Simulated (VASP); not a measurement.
Data:

```
Ta
1.0
   -1.65973     1.65973     1.65973
    1.65973    -1.65973     1.65973
    1.65973     1.65973    -1.65973
Ta
1
Cartesian
  0.00000   0.00000   0.00000
```

These are PBE GGA, VASP's PBE PAW potentials (set 64) (plane waves; VASP 6.6.1) values and carry that method's errors. Settings: 480 eV cut-off, 18×18×18 Γ-centred mesh, first-order Methfessel-Paxton smearing of 0.10 eV, potentials Ta_pv.

Each row applies one change to this cell, which was relaxed at other settings and keeps the small stress of the first row; at a fixed cut-off the stress holds a Pulay part, so it need not integrate to ΔE exactly. Stress is in GPa, positive when the cell is compressed.

| change | ΔE (meV/atom) | σxx | σyy | σzz | largest shear component, with its sign (GPa) | largest force (eV/Å) |
|---|---|---|---|---|---|---|
| none | 0.0 | -0.03 | -0.03 | -0.03 | 0.00 | 0.000 |
| isotropic strain of +0.5 % | 2.4 | -2.88 | -2.88 | -2.88 | 0.00 | 0.000 |
| isotropic strain of -0.5 % | 2.7 | 2.99 | 2.99 | 2.99 | 0.00 | 0.000 |
| isotropic strain of +1.0 % | 9.6 | -5.57 | -5.57 | -5.57 | 0.00 | 0.000 |
| isotropic strain of -1.0 % | 10.5 | 6.17 | 6.17 | 6.17 | 0.00 | 0.000 |
| isotropic strain of +1.5 % | 21.5 | -8.10 | -8.10 | -8.10 | 0.00 | 0.000 |
| isotropic strain of -1.5 % | 23.8 | 9.54 | 9.54 | 9.54 | 0.00 | 0.000 |
| isotropic strain of +2.0 % | 37.9 | -10.47 | -10.47 | -10.47 | 0.00 | 0.000 |
| isotropic strain of -2.0 % | 42.6 | 13.14 | 13.14 | 13.14 | 0.00 | 0.000 |
| isotropic strain of +2.5 % | 58.6 | -12.68 | -12.68 | -12.68 | 0.00 | 0.000 |
| isotropic strain of -2.5 % | 67.3 | 17.04 | 17.04 | 17.04 | 0.00 | 0.000 |
| isotropic strain of +3.0 % | 83.4 | -14.74 | -14.74 | -14.74 | 0.00 | 0.000 |
| isotropic strain of -3.0 % | 98.3 | 21.27 | 21.27 | 21.27 | 0.00 | 0.000 |

Failed runs are left out, and for metals the shear rows, which the mesh's noise covers.

The compound is Ta in the bcc structure.
